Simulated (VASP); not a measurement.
Method: vdW-DF2, VASP's PBE PAW potentials (set 64) (plane waves; VASP 6.6.1).

The input files of a VASP run:

File KPOINTS:
```
Automatic mesh
0
Gamma
12 12 12
0 0 0
```

### POSCAR
```
TiCo
1
    3.0800316785     0.0000000000     0.0000000000
    0.0000000000     3.0800316785     0.0000000000
    0.0000000000     0.0000000000     3.0800316785
Ti Co
1 1
Direct
  0.0000000000   0.0000000000   0.0000000000
  0.5000000000   0.5000000000   0.5000000000
```

INCAR:
```
SYSTEM=TiCo
PREC=Accurate; ENCUT=520; LREAL=.False.
LASPH=.True.
EDIFF=1E-7; NELM=100; ALGO=Normal
LMAXMIX=4
ISMEAR=1; SIGMA=0.1
GGA=ML; LUSE_VDW=.True.; AGGAC=0.0
ZAB_VDW=-1.8867
ISIF=2
LWAVE=.False.; LCHARG=.False.
```

POTCAR, in this order: Ti_sv Co (PBE.64 set). Program: vasp_std.

What does the run give for the energy per atom (σ→0), pressure, band gap (on the k-mesh)?

The energy per atom (σ→0) is -4.410 eV/atom and the band gap (on the k-mesh) is none (metal, semimetal or under 0.01 eV). The pressure is -8.28 GPa.

### OSZICAR
```
...
DAV:  13    -0.882147462566E+01    0.31879E-05   -0.38387E-05  2864   0.682E-02    0.124E-02
DAV:  14    -0.882147505609E+01   -0.43043E-06   -0.12176E-05  3268   0.415E-02    0.671E-03
DAV:  15    -0.882147400529E+01    0.10508E-05   -0.69888E-06  3258   0.279E-02    0.305E-03
DAV:  16    -0.882147420967E+01   -0.20437E-06   -0.32342E-07  2180   0.734E-03    0.172E-03
DAV:  17    -0.882147402180E+01    0.18787E-06   -0.80789E-08  1416   0.238E-03    0.535E-04
DAV:  18    -0.882147412793E+01   -0.10612E-06   -0.46669E-08  1308   0.195E-03    0.216E-04
DAV:  19    -0.882147414832E+01   -0.20390E-07   -0.12348E-08  1254   0.122E-03
   1 F= -.88214741E+01 E0= -.88206979E+01  d E =-.232875E-02
```

The compound is TiCo in the CsCl type structure. This cell is one point of a volume scan, at 1.06 of the reference volume. The run is not spin-polarised, so no magnetic state was tried. The electron count is odd and the run is not spin-polarised, which forces a metal.
